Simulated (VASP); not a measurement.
# SiH₃F: screened Coulomb integrals of an active space by constrained RPA

SiH₃F, molecule in box, 5 atoms in the cell. PBE, constrained RPA for the effective Coulomb interaction; PAW potentials F_GW, Si_GW, H_GW (PBE set).

Target states: HOMO-1 to LUMO+1; Empty bands asked for: 150; Cutoff of the response function (eV): 100.

## Input

INCAR.step1:
```
ENCUT = 420
PREC = Accurate
ISMEAR = -1
SIGMA = 0.02
LASPH = T
EDIFF = 1E-7
GGA = PE
ALGO = Normal
NELM = 150
LWAVE = T
LCHARG = F
```

INCAR.step2, as INCAR.step1 but for:
```
- ALGO = Normal
- NELM = 150
+ ALGO = Exact
+ NELM = 1
+ NBANDS = 157
+ LOPTICS = T
```

INCAR.step3:
```
SYSTEM = SiH3F
  ENCUT = 420
  PREC = Accurate
  ISMEAR = -1
  SIGMA = 0.02
  LASPH = .TRUE.
  GGA = PE
  ALGO = CRPA
  NBANDS = 160
  ENCUTGW = 100
  PRECFOCK = Fast
  LOCALIZED_BASIS = BLOCH
  LWAVE = .FALSE.
  LCHARG = .FALSE.
  NCRPA_BANDS = 6 7 8 9
  NTARGET_STATES = 6 7 8 9
```

KPOINTS:
```
k-points
0
Gamma
  1 1 1
```

POSCAR:
```
SiH3F
1.0
    7.6600000000      0.0000000000      0.0000000000
    0.0000000000      7.9100000000      0.0000000000
    0.0000000000      0.0000000000      7.8000000000
F Si H
1 1 3
Direct
    0.3593276700      0.5221302100      0.6475448700
    0.5313772800      0.4991087200      0.5336089800
    0.4777088800      0.4771997400      0.3524551300
    0.6260639700      0.3475790200      0.5954423000
    0.6406723300      0.6524209800      0.5533653800
```

Commands (each step's output is kept before the next begins):
```
cat potpaw_PBE.64/F_GW/POTCAR potpaw_PBE.64/Si_GW/POTCAR potpaw_PBE.64/H_GW/POTCAR > POTCAR
cp INCAR.step1 INCAR
mpirun -np 4 vasp_std > vasp.out
cp INCAR.step2 INCAR
mpirun -np 4 vasp_std > vasp.out
cp INCAR.step3 INCAR
mpirun -np 4 vasp_std > vasp.out
```

## Result

- Screened Coulomb integral, mean over all pairs of target states (eV): 6.34
- Bare Coulomb integral, mean over all pairs (eV): 7.31

Target levels:

| State | Energy (eV) | Occupation |
|---|---|---|
| 1 | -7.64 | 1.00 |
| 2 | -7.64 | 1.00 |
| 3 | -0.55 | 0.00 |
| 4 | -0.14 | 0.00 |

Screened density-density integrals (eV):

| State | 1 | 2 | 3 | 4 |
|---|---|---|---|---|
| 1 | 8.78 | 7.47 | 6.17 | 5.63 |
| 2 | 7.47 | 8.82 | 6.19 | 5.65 |
| 3 | 6.17 | 6.19 | 5.77 | 5.21 |
| 4 | 5.63 | 5.65 | 5.21 | 5.36 |

Screened exchange integrals (eV):

| State | 1 | 2 | 3 | 4 |
|---|---|---|---|---|
| 1 | 8.78 | 0.66 | 0.15 | 0.12 |
| 2 | 0.66 | 8.82 | 0.15 | 0.12 |
| 3 | 0.15 | 0.15 | 5.77 | 0.44 |
| 4 | 0.12 | 0.12 | 0.44 | 5.36 |

Bare density-density integrals (eV):

| State | 1 | 2 | 3 | 4 |
|---|---|---|---|---|
| 1 | 10.83 | 8.68 | 7.04 | 6.38 |
| 2 | 8.68 | 10.88 | 7.06 | 6.40 |
| 3 | 7.04 | 7.06 | 6.52 | 5.84 |
| 4 | 6.38 | 6.40 | 5.84 | 5.96 |

Limits: the cutoff lies under the usual one of these potentials, so the numbers hold a basis-set error; states of equal energy are mixed arbitrarily, so only means over all pairs are fixed, not single integrals; states 3 and 4 reach far out, so the box's size bears on the integrals with them; the molecule sits in a small periodic box, and no larger one was tried.

VASP 6.6.1 took 295 s on 4 cores (Intel Xeon 6975P-C (Granite Rapids)), a shared host.
